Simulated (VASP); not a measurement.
All values below come from PBE GGA, VASP's PBE PAW potentials (set 64) (plane waves; VASP 6.6.1).

VASP input:

**KPOINTS**
```
Regular mesh
0
gamma
1 1 1
```

### INCAR
```
SYSTEM = Ga31SnAs32
PREC = Normal
ENCUT = 400
EDIFF = 1E-5
NELM = 100
ALGO = Fast
LREAL = Auto
LASPH = .TRUE.
ISMEAR = 0
SIGMA = 0.05
GGA = PE
LMAXMIX = 4
LWAVE = .FALSE.
LCHARG = .FALSE.
NELMIN = 4
ISYM = 0
NELECT = 255.0
ISPIN = 2
NUPDOWN = 1
MAGMOM = 64*0.0156
LORBIT = 10
IBRION = 2
ISIF = 2
NSW = 60
EDIFFG = -0.03
```

File POSCAR:
```
Ga31SnAs32
1.0
 11.5222104212   0.0000000000   0.0000000000
  0.0000000000  11.5222104212   0.0000000000
  0.0000000000   0.0000000000  11.5222104212
Ga As Sn
31 32 1
Direct
  0.5000000000   0.0000000000   0.0000000000
  0.7500000000   0.2500000000   0.0000000000
  0.7500000000   0.0000000000   0.2500000000
  0.0000000000   0.0000000000   0.0000000000
  0.2500000000   0.2500000000   0.0000000000
  0.5000000000   0.5000000000   0.0000000000
  0.7500000000   0.7500000000   0.0000000000
  0.2500000000   0.0000000000   0.2500000000
  0.5000000000   0.2500000000   0.2500000000
  0.7500000000   0.5000000000   0.2500000000
  0.5000000000   0.0000000000   0.5000000000
  0.7500000000   0.2500000000   0.5000000000
  0.7500000000   0.0000000000   0.7500000000
  0.0000000000   0.5000000000   0.0000000000
  0.2500000000   0.7500000000   0.0000000000
  0.0000000000   0.2500000000   0.2500000000
  0.2500000000   0.5000000000   0.2500000000
  0.5000000000   0.7500000000   0.2500000000
  0.0000000000   0.0000000000   0.5000000000
  0.2500000000   0.2500000000   0.5000000000
  0.7500000000   0.7500000000   0.5000000000
  0.2500000000   0.0000000000   0.7500000000
  0.5000000000   0.2500000000   0.7500000000
  0.7500000000   0.5000000000   0.7500000000
  0.0000000000   0.7500000000   0.2500000000
  0.0000000000   0.5000000000   0.5000000000
  0.2500000000   0.7500000000   0.5000000000
  0.0000000000   0.2500000000   0.7500000000
  0.2500000000   0.5000000000   0.7500000000
  0.5000000000   0.7500000000   0.7500000000
  0.0000000000   0.7500000000   0.7500000000
  0.6250000000   0.1250000000   0.1250000000
  0.8750000000   0.3750000000   0.1250000000
  0.8750000000   0.1250000000   0.3750000000
  0.1250000000   0.1250000000   0.1250000000
  0.3750000000   0.3750000000   0.1250000000
  0.6250000000   0.6250000000   0.1250000000
  0.8750000000   0.8750000000   0.1250000000
  0.3750000000   0.1250000000   0.3750000000
  0.6254130000   0.3791350000   0.3785160000
  0.8750000000   0.6250000000   0.3750000000
  0.6250000000   0.1250000000   0.6250000000
  0.8750000000   0.3750000000   0.6250000000
  0.8750000000   0.1250000000   0.8750000000
  0.1250000000   0.6250000000   0.1250000000
  0.3750000000   0.8750000000   0.1250000000
  0.1250000000   0.3750000000   0.3750000000
  0.3759360000   0.6266890000   0.3753570000
  0.6250000000   0.8750000000   0.3750000000
  0.1250000000   0.1250000000   0.6250000000
  0.3760740000   0.3791450000   0.6264650000
  0.6228940000   0.6213760000   0.6265390000
  0.8750000000   0.8750000000   0.6250000000
  0.3750000000   0.1250000000   0.8750000000
  0.6250000000   0.3750000000   0.8750000000
  0.8750000000   0.6250000000   0.8750000000
  0.1250000000   0.8750000000   0.3750000000
  0.1250000000   0.6250000000   0.6250000000
  0.3750000000   0.8750000000   0.6250000000
  0.1250000000   0.3750000000   0.8750000000
  0.3750000000   0.6250000000   0.8750000000
  0.6250000000   0.8750000000   0.8750000000
  0.1250000000   0.8750000000   0.8750000000
  0.4995300000   0.4975620000   0.5034130000
```

POTCAR, in this order: Ga As Sn (PBE.64 set). Program: vasp_gam.

The resulting files:

**OSZICAR**
```
       N       E                     dE             d eps       ncg     rms          rms(c)
DAV:   1     0.153745849601E+04    0.15375E+04   -0.91980E+04   640   0.112E+03
DAV:   2    -0.708292720530E+02   -0.16083E+04   -0.15291E+04   816   0.202E+02
DAV:   3    -0.262894440120E+03   -0.19207E+03   -0.18784E+03   768   0.720E+01
DAV:   4    -0.268955969666E+03   -0.60615E+01   -0.60172E+01   736   0.135E+01
DAV:   5    -0.269116227507E+03   -0.16026E+00   -0.15993E+00   816   0.210E+00    0.206E+01
RMM:   6    -0.264665692421E+03    0.44505E+01   -0.67256E+00   640   0.361E+00    0.121E+01
RMM:   7    -0.263915537893E+03    0.75015E+00   -0.10580E+01   641   0.437E+00    0.283E+00
RMM:   8    -0.263841886755E+03    0.73651E-01   -0.20138E+00   640   0.243E+00    0.128E+00
RMM:   9    -0.263786736469E+03    0.55150E-01   -0.12429E-01   647   0.714E-01    0.604E-01
RMM:  10    -0.263781175279E+03    0.55612E-02   -0.45933E-02   649   0.323E-01    0.339E-01
RMM:  11    -0.263784652413E+03   -0.34771E-02   -0.15829E-02   684   0.207E-01    0.864E-02
RMM:  12    -0.263785260365E+03   -0.60795E-03   -0.26880E-03   678   0.890E-02    0.613E-02
RMM:  13    -0.263785137656E+03    0.12271E-03   -0.35423E-04   649   0.383E-02    0.304E-02
RMM:  14    -0.263785116790E+03    0.20866E-04   -0.43397E-04   640   0.300E-02    0.122E-02
RMM:  15    -0.263785120517E+03   -0.37269E-05   -0.43633E-05   502   0.135E-02
   1 F= -.26378512E+03 E0= -.26376171E+03  d E =-.263785E+03  mag=     1.0000
       N       E                     dE             d eps       ncg     rms          rms(c)
DAV:   1    -0.264171039816E+03   -0.38592E+00   -0.17285E+01   672   0.654E+00    0.153E+00
RMM:   2    -0.264273152906E+03   -0.10211E+00   -0.12017E+00   640   0.149E+00    0.455E-01
RMM:   3    -0.264292001743E+03   -0.18849E-01   -0.20894E-01   669   0.626E-01    0.408E-01
RMM:   4    -0.264292545257E+03   -0.54351E-03   -0.22430E-02   671   0.237E-01    0.264E-01
RMM:   5    -0.264292296086E+03    0.24917E-03   -0.82865E-03   644   0.142E-01    0.474E-02
RMM:   6    -0.264292390193E+03   -0.94107E-04   -0.15695E-03   697   0.612E-02    0.348E-02
RMM:   7    -0.264292392151E+03   -0.19579E-05   -0.43743E-04   622   0.296E-02    0.192E-02
RMM:   8    -0.264292397830E+03   -0.56794E-05   -0.86226E-05   514   0.129E-02
   2 F= -.26429240E+03 E0= -.26426898E+03  d E =-.507277E+00  mag=     1.0000
       N       E                     dE             d eps       ncg     rms          rms(c)
DAV:   1    -0.264317687984E+03   -0.25296E-01   -0.52598E+00   672   0.359E+00    0.731E-01
RMM:   2    -0.264348315506E+03   -0.30628E-01   -0.35249E-01   640   0.813E-01    0.232E-01
RMM:   3    -0.264353999321E+03   -0.56838E-02   -0.58613E-02   668   0.339E-01    0.166E-01
RMM:   4    -0.264354206635E+03   -0.20731E-03   -0.78974E-03   659   0.136E-01    0.934E-02
RMM:   5    -0.264354233164E+03   -0.26529E-04   -0.16318E-03   652   0.659E-02    0.254E-02
RMM:   6    -0.264354269075E+03   -0.35911E-04   -0.41947E-04   657   0.299E-02    0.181E-02
RMM:   7    -0.264354273526E+03   -0.44508E-05   -0.74637E-05   488   0.129E-02
   3 F= -.26435427E+03 E0= -.26433090E+03  d E =-.569153E+00  mag=     1.0000
       N       E                     dE             d eps       ncg     rms          rms(c)
DAV:   1    -0.264417739328E+03   -0.63470E-01   -0.18210E+00   672   0.228E+00    0.451E-01
RMM:   2    -0.264427733327E+03   -0.99940E-02   -0.13183E-01   640   0.564E-01    0.173E-01
RMM:   3    -0.264429599462E+03   -0.18661E-02   -0.22570E-02   696   0.234E-01    0.119E-01
RMM:   4    -0.264429582538E+03    0.16924E-04   -0.27262E-03   654   0.876E-02    0.643E-02
RMM:   5    -0.264429617463E+03   -0.34924E-04   -0.73913E-04   651   0.465E-02    0.223E-02
RMM:   6    -0.264429616815E+03    0.64716E-06   -0.16564E-04   633   0.212E-02    0.164E-02
RMM:   7    -0.264429623126E+03   -0.63110E-05   -0.67503E-05   531   0.116E-02
   4 F= -.26442962E+03 E0= -.26440676E+03  d E =-.753496E-01  mag=     1.0000
       N       E                     dE             d eps       ncg     rms          rms(c)
DAV:   1    -0.264435920716E+03   -0.63039E-02   -0.41611E-01   704   0.110E+00    0.211E-01
RMM:   2    -0.264438199552E+03   -0.22788E-02   -0.29706E-02   640   0.267E-01    0.804E-02
RMM:   3    -0.264438647893E+03   -0.44834E-03   -0.52201E-03   696   0.111E-01    0.517E-02
RMM:   4    -0.264438638420E+03    0.94726E-05   -0.61530E-04   653   0.422E-02    0.238E-02
RMM:   5    -0.264438650313E+03   -0.11893E-04   -0.18271E-04   639   0.223E-02    0.118E-02
RMM:   6    -0.264438649428E+03    0.88449E-06   -0.33273E-05   451   0.956E-03
   5 F= -.26443865E+03 E0= -.26441596E+03  d E =-.843759E-01  mag=     1.0000
       N       E                     dE             d eps       ncg     rms          rms(c)
DAV:   1    -0.264450595972E+03   -0.11946E-01   -0.43417E-01   688   0.123E+00    0.238E-01
RMM:   2    -0.264453112284E+03   -0.25163E-02   -0.30914E-02   640   0.320E-01    0.802E-02
RMM:   3    -0.264453589921E+03   -0.47764E-03   -0.51328E-03   678   0.130E-01    0.523E-02
RMM:   4    -0.264453579930E+03    0.99910E-05   -0.62438E-04   646   0.497E-02    0.225E-02
RMM:   5    -0.264453594705E+03   -0.14776E-04   -0.18310E-04   652   0.251E-02    0.929E-03
RMM:   6    -0.264453595532E+03   -0.82667E-06   -0.37070E-05   451   0.112E-02
   6 F= -.26445360E+03 E0= -.26443100E+03  d E =-.149461E-01  mag=     1.0000
       N       E                     dE             d eps       ncg     rms          rms(c)
DAV:   1    -0.264454960993E+03   -0.13663E-02   -0.19828E-01   704   0.829E-01    0.161E-01
RMM:   2    -0.264456128886E+03   -0.11679E-02   -0.14290E-02   640   0.218E-01    0.543E-02
RMM:   3    -0.264456348407E+03   -0.21952E-03   -0.23775E-03   676   0.884E-02    0.353E-02
RMM:   4    -0.264456345217E+03    0.31901E-05   -0.29475E-04   645   0.341E-02    0.153E-02
RMM:   5    -0.264456352254E+03   -0.70375E-05   -0.85154E-05   593   0.171E-02
   7 F= -.26445635E+03 E0= -.26443382E+03  d E =-.177028E-01  mag=     1.0000
       N       E                     dE             d eps       ncg     rms          rms(c)
DAV:   1    -0.264457723335E+03   -0.13781E-02   -0.66757E-02   720   0.485E-01    0.955E-02
RMM:   2    -0.264458085292E+03   -0.36196E-03   -0.47371E-03   641   0.126E-01    0.317E-02
RMM:   3    -0.264458158139E+03   -0.72847E-04   -0.84023E-04   689   0.519E-02    0.210E-02
RMM:   4    -0.264458155849E+03    0.22897E-05   -0.96660E-05   638   0.197E-02
   8 F= -.26445816E+03 E0= -.26443562E+03  d E =-.180360E-02  mag=     1.0000
```

### OUTCAR
```
------------------------ aborting loop because EDIFF is reached ----------------------------------------
  FORCE on cell =-STRESS in cart. coord.  units (eV):
  Direction    XX          YY          ZZ          XY          YZ          ZX
  --------------------------------------------------------------------------------------
  Total       -9.4609336     -9.4268641     -9.4354116      0.0588159      0.0586991      0.0165572
  in kB       -9.9091675     -9.8734839     -9.8824364      0.0616024      0.0614801      0.0173417
  external PRESSURE =      -9.8883626 kB  Pullay stress =       0.0000000 kB
  volume of cell :     1529.70
      direct lattice vectors                 reciprocal lattice vectors
    11.522210421  0.000000000  0.000000000     0.086788903  0.000000000  0.000000000
     0.000000000 11.522210421  0.000000000     0.000000000  0.086788903  0.000000000
     0.000000000  0.000000000 11.522210421     0.000000000  0.000000000  0.086788903
  FREE ENERGIE OF THE ION-ELECTRON SYSTEM (eV)
  ---------------------------------------------------
  free  energy   TOTEN  =      -264.4581558491 eV

  energy  without entropy=     -264.4130940383  energy(sigma->0) =     -264.43562494

 total charge

# of ion       s       p       d       tot
------------------------------------------
    1        1.057   1.138   0.125   2.320
    2        1.057   1.131   0.124   2.313
    3        1.057   1.131   0.124   2.312
    4        1.057   1.129   0.124   2.310
    5        1.057   1.131   0.124   2.312
    6        1.058   1.131   0.125   2.313
    7        1.057   1.131   0.124   2.313
    8        1.057   1.131   0.124   2.312
    9        1.059   1.135   0.125   2.319
   10        1.059   1.135   0.126   2.320
   11        1.058   1.131   0.125   2.313
   12        1.059   1.135   0.126   2.320
   13        1.057   1.131   0.124   2.313
   14        1.057   1.138   0.125   2.321
   15        1.057   1.131   0.124   2.313
   16        1.057   1.131   0.124   2.312
   17        1.059   1.135   0.126   2.319
   18        1.059   1.135   0.126   2.320
   19        1.057   1.137   0.125   2.320
   20        1.059   1.135   0.126   2.320
   21        1.059   1.134   0.125   2.319
   22        1.057   1.131   0.124   2.313
   23        1.059   1.135   0.126   2.320
   24        1.059   1.135   0.126   2.320
   25        1.057   1.131   0.124   2.312
   26        1.058   1.131   0.125   2.313
   27        1.059   1.135   0.126   2.320
   28        1.057   1.131   0.124   2.313
   29        1.059   1.136   0.126   2.321
   30        1.059   1.135   0.126   2.320
   31        1.057   1.131   0.124   2.313
   32        1.198   1.584   0.024   2.806
   33        1.198   1.584   0.024   2.806
   34        1.198   1.584   0.024   2.806
   35        1.198   1.581   0.024   2.803
   36        1.198   1.584   0.024   2.806
   37        1.198   1.584   0.024   2.806
   38        1.198   1.581   0.024   2.803
   39        1.198   1.584   0.024   2.806
   40        1.208   1.563   0.024   2.796
   41        1.198   1.584   0.024   2.806
   42        1.198   1.584   0.024   2.806
   43        1.198   1.584   0.024   2.806
   44        1.198   1.581   0.024   2.803
   45        1.198   1.584   0.024   2.806
   46        1.198   1.584   0.024   2.806
   47        1.198   1.584   0.024   2.806
   48        1.208   1.564   0.024   2.796
   49        1.198   1.584   0.024   2.806
   50        1.198   1.584   0.024   2.806
   51        1.209   1.563   0.024   2.796
   52        1.208   1.564   0.024   2.797
   53        1.198   1.584   0.024   2.806
   54        1.198   1.584   0.024   2.806
   55        1.198   1.584   0.024   2.806
   56        1.198   1.584   0.024   2.806
   57        1.198   1.583   0.024   2.806
   58        1.198   1.584   0.024   2.806
   59        1.198   1.584   0.024   2.806
   60        1.198   1.584   0.024   2.806
   61        1.198   1.584   0.024   2.806
   62        1.198   1.584   0.024   2.806
   63        1.198   1.581   0.024   2.803
   64        1.336   1.687   0.180   3.203
--------------------------------------------------
tot         72.516  87.407   4.818 164.740

 magnetization (x)

# of ion       s       p       d       tot
------------------------------------------
    1       -0.000   0.003   0.002   0.006
    2       -0.000   0.003   0.002   0.005
    3       -0.000   0.003   0.002   0.005
    4       -0.000   0.003   0.002   0.005
    5       -0.000   0.003   0.002   0.005
    6       -0.000   0.003   0.002   0.005
    7       -0.000   0.003   0.002   0.005
    8       -0.000   0.003   0.002   0.005
    9       -0.000   0.003   0.002   0.005
   10       -0.000   0.003   0.002   0.005
   11       -0.000   0.003   0.002   0.005
   12       -0.000   0.003   0.002   0.005
   13       -0.000   0.003   0.002   0.005
   14       -0.000   0.003   0.002   0.006
   15       -0.000   0.003   0.002   0.005
   16       -0.000   0.003   0.002   0.005
   17       -0.000   0.003   0.002   0.005
...
```
(Selected blocks of OUTCAR.)

File CONTCAR:
```
Ga31SnAs32
   1.00000000000000
    11.5222104212000005    0.0000000000000000    0.0000000000000000
     0.0000000000000000   11.5222104212000005    0.0000000000000000
     0.0000000000000000    0.0000000000000000   11.5222104212000005
  Ga              As              Sn
    31    32     1
Direct
     0.5000357687321396    0.0001213567247845    0.0001998937778339
     0.7503154591917116    0.2495582429109693    0.0003074309229326
     0.7503242620608376    0.0000988329615146    0.2497901939299509
     0.9999973489864779    0.0000013389570541    0.0000003994422393
     0.2498554770182903    0.2497460592219038    0.0001224150405537
     0.4999501549052829    0.4999197734816522    0.0001600875403682
     0.7503167079460902    0.7503445988518385    0.9999025620339526
     0.2498297608092167    0.0001576474650453    0.2498477746191848
     0.4978975114177437    0.2474972950935345    0.2475107021078614
     0.7529891932466591    0.5027749480339012    0.2470459873383666
     0.4999696771660267    0.0000764651946869    0.4999566891802775
     0.7529830974463798    0.2471391311669701    0.5026302679121883
     0.7503117451234642    0.9999599620883105    0.7502891157665406
     0.9999435273676409    0.5000321974901013    0.0002625579174251
     0.2496107347451255    0.7504133631356662    0.0003089976636457
     0.0000164554578555    0.2497827762063854    0.2497989303355197
     0.2473225072870632    0.4977328760827032    0.2472936842145425
     0.5027276059312673    0.7530117945537035    0.2470557558898853
     0.9998918762201561    0.9999823316751275    0.5000406034118813
     0.2471771678927435    0.2472748391846770    0.4978536402004967
     0.7526586652634949    0.7526284363301229    0.4979572247754983
     0.2496932823239288    0.0001154465905258    0.7503337040032388
     0.5025819349001470    0.2470021654919615    0.7531131886496832
     0.7531895216629017    0.4972990366106357    0.7532567991304011
     0.0001148088383188    0.7503813008235226    0.2497849352281440
     0.0000460572690524    0.4999673315022704    0.4999388368170086
     0.2470704563778860    0.7530273654862800    0.5025985588832500
     0.0001761996981442    0.2496175285659392    0.7503318610377209
     0.2465335909344872    0.5028250087684080    0.7535284118954132
     0.4973550980074447    0.7531240111379023    0.7531859383623760
     0.9998303965263730    0.7504594276768479    0.7502755368720917
     0.6251650519630055    0.1246142560559154    0.1247794342793288
     0.8754221081913272    0.3747559951075433    0.1246562262888927
     0.8754543639891081    0.1245957781925131    0.3747720381370667
     0.1249416771175675    0.1249626973321018    0.1249591748360527
     0.3749813845969289    0.3749405419983556    0.1245087029058655
     0.6250788138865455    0.6251300326517023    0.1242631994082110
     0.8750451345814938    0.8750731040556099    0.1249449274593115
     0.3749837214978463    0.1245608405939586    0.3750015490164752
     0.6318332347979976    0.3688680244761768    0.3688413269372543
     0.8756996011218335    0.6252237443569405    0.3750254409406139
     0.6250349921994096    0.1243435093717207    0.6250792845039069
     0.8758152636242754    0.3748957245314176    0.6251585904414130
     0.8750550572329193    0.1249375603119712    0.8750688192222728
     0.1245360748075929    0.6252247761884928    0.1246605951124799
     0.3747501038498534    0.8755620068062531    0.1246414116958386
     0.1244464426216637    0.3749604417913235    0.3749358571667389
     0.3685245301378324    0.6319054706714450    0.3685509521186032
     0.6251653373011349    0.8756613215789194    0.3750549365897947
     0.1245350358646490    0.1244844762385468    0.6252325010792333
     0.3677482598107947    0.3683819204133350    0.6326424358904964
     0.6315856697939313    0.6315085222988750    0.6324340028854291
     0.8753136200923765    0.8754365631125776    0.6252109936910044
     0.3747260027831780    0.1244984569354835    0.8755520227313124
     0.6251405876409725    0.3748363636805906    0.8758882942883996
     0.8755955578874646    0.6253147413904565    0.8755865749044036
     0.1245570889672599    0.8755941722396983    0.3747785349590439
     0.1241911254550938    0.6252021286047348    0.6250578850795873
     0.3749182339904684    0.8757583956877255    0.6251170588344946
     0.1243802149822208    0.3746806141847920    0.8757373220651291
     0.3748242188324968    0.6252042041412506    0.8759485993693062
     0.6252460142859549    0.8756196623286950    0.8755722278670978
     0.1249270965241747    0.8750785737483754    0.8750628858407834
     0.4995093288162880    0.5000194894575545    0.5008835085536908
```

The cell is charged, with a uniform compensating background. The supercell is sampled at Γ alone, which is coarse: total energies, pressure and levels can be off, energies of defects by several tenths of an eV.

The cell is a supercell with a defect, built from GaAs (zinc blende): Sn_Ga, charge +2. Sn on a Ga site is a single donor, so the second positive charge is no localised state of the defect but a hole in the host's valence band: the moment is spread over the As atoms, with almost none on Sn.
